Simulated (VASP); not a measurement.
Data:

```xyz
18
Lattice="5.4756 0.0000 0.0000 2.7378 4.7420 0.0000 0.0000 0.0000 20.8223" Properties=species:S:1:pos:R:3 pbc="T T T"
Ir     0.0000     0.0000     7.0580
Ir     2.7378     0.0000     7.0580
Ir     1.3689     2.3710     7.0580
Ir     4.1067     2.3710     7.0580
Ir     1.3689     0.7903     9.2934
Ir     4.1067     0.7903     9.2934
Ir     2.7378     3.1613     9.2934
Ir     5.4756     3.1613     9.2934
Ir     0.0000     1.5807    11.5288
Ir     2.7378     1.5807    11.5288
Ir     1.3689     3.9517    11.5288
Ir     4.1067     3.9517    11.5288
Ir     0.0000     0.0000    13.7642
Ir     2.7378     0.0000    13.7642
Ir     1.3689     2.3710    13.7642
Ir     4.1067     2.3710    13.7642
O      0.0000     0.0000    15.8514
H      0.0000     0.0000    16.8395
```

Computed with PBE GGA, VASP's PBE PAW potentials (set 64) (plane waves; VASP). Run with PREC = Normal, EDIFF = 1E-5, 400 eV cut-off, 6×6×1 Γ-centred mesh, first-order Methfessel-Paxton smearing of 0.10 eV, potentials Ir O H.

### Question
The ions are relaxed in the fixed cell, with the start's threefold symmetry kept. Which structure does the run end with?

### Answer

```xyz
18
Lattice="5.4756 0.0000 0.0000 2.7378 4.7420 0.0000 0.0000 0.0000 20.8223" Properties=species:S:1:pos:R:3 pbc="T T T"
Ir     0.0000     0.0000     7.1287
Ir     2.7378     0.0104     7.1234
Ir     1.3779     2.3658     7.1234
Ir     4.0977     2.3658     7.1234
Ir     1.3667     0.7891     9.3257
Ir     4.1089     0.7891     9.3257
Ir     2.7378     3.1638     9.3257
Ir     5.4756     3.1613     9.3010
Ir     5.4756     1.5669    11.5420
Ir     2.7378     1.5807    11.5190
Ir     6.8564     3.9586    11.5420
Ir     4.0947     3.9586    11.5420
Ir     0.0000     0.0000    13.7850
Ir     2.7378     0.0095    13.7009
Ir     1.3771     2.3662    13.7009
Ir     4.0985     2.3662    13.7009
O      0.0000     0.0000    15.7481
H      0.0000     0.0000    16.7115
```

### Question
How much energy does the relaxation gain?

### Answer
The energy (σ→0) changes by -14.0 meV/atom, in 20 ionic steps.

The cell is a thin slab with vacuum, built from Ir (fcc): (111) face, OH adsorbed on top of an Ir atom. Symmetry holds the OH upright, so this needn't be its most stable geometry: a tilted start wasn't tried here.
